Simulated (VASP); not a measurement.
Computed with LDA (Ceperley-Alder, Perdew-Zunger), VASP's LDA PAW potentials (set 64) (plane waves; VASP).

VASP ran on this input.

**POSCAR**
```
AlSb
1
    0.0000000000     3.0700000000     3.0700000000
    3.0700000000     0.0000000000     3.0700000000
    3.0700000000     3.0700000000     0.0000000000
Al Sb
1 1
Direct
  0.0000000000   0.0000000000   0.0000000000
  0.2500000000   0.2500000000   0.2500000000
```

### KPOINTS
```
Automatic mesh
0
Gamma
7 7 7
0 0 0
```

INCAR:
```
LCHARG = .False.
LMAXMIX = 4   ! l cut-off of mixed one-centre charges
SYSTEM = AlSb
ISMEAR = 0   ! Gaussian
LWAVE = .False.
LASPH = .True.
NSW = 60   ! most ionic steps
IBRION = 2   ! conjugate gradients
PREC = Accurate
NELM = 100   ! most electronic steps
LREAL = .False.   ! projection in real space or not
ISIF = 3   ! ions, shape and volume
EDIFF = 1E-6   ! SCF stop (eV)
EDIFFG = -0.01
ALGO = Normal   ! blocked Davidson
SIGMA = 0.05   ! width (eV)
ENCUT = 400
```

POTCAR, in this order: Al Sb (LDA.64 set). Program: vasp_std.

Q: Predict the energy per atom (σ→0), volume per atom.

A: 
The energy per atom (σ→0) is -4.638 eV/atom and the volume per atom is 28.66 Å³/atom.

File OSZICAR:
```
...
   2 F= -.92767561E+01 E0= -.92767561E+01  d E =-.730272E-03
       N       E                     dE             d eps       ncg     rms          rms(c)
DAV:   1    -0.927715849677E+01   -0.40224E-03   -0.54638E-03   376   0.386E-01    0.599E-02
DAV:   2    -0.927700508602E+01    0.15341E-03   -0.28139E-04   336   0.985E-02    0.366E-02
DAV:   3    -0.927695021931E+01    0.54867E-04   -0.16798E-04   352   0.605E-02    0.972E-03
DAV:   4    -0.927694780224E+01    0.24171E-05   -0.52072E-06   328   0.158E-02    0.980E-03
DAV:   5    -0.927694698186E+01    0.82038E-06   -0.10555E-06   176   0.570E-03
   3 F= -.92769470E+01 E0= -.92769470E+01  d E =-.921113E-03
```

The compound is AlSb in the zinc blende structure. This run relaxes it. Symmetry was kept, so distortions that lower it aren't found.
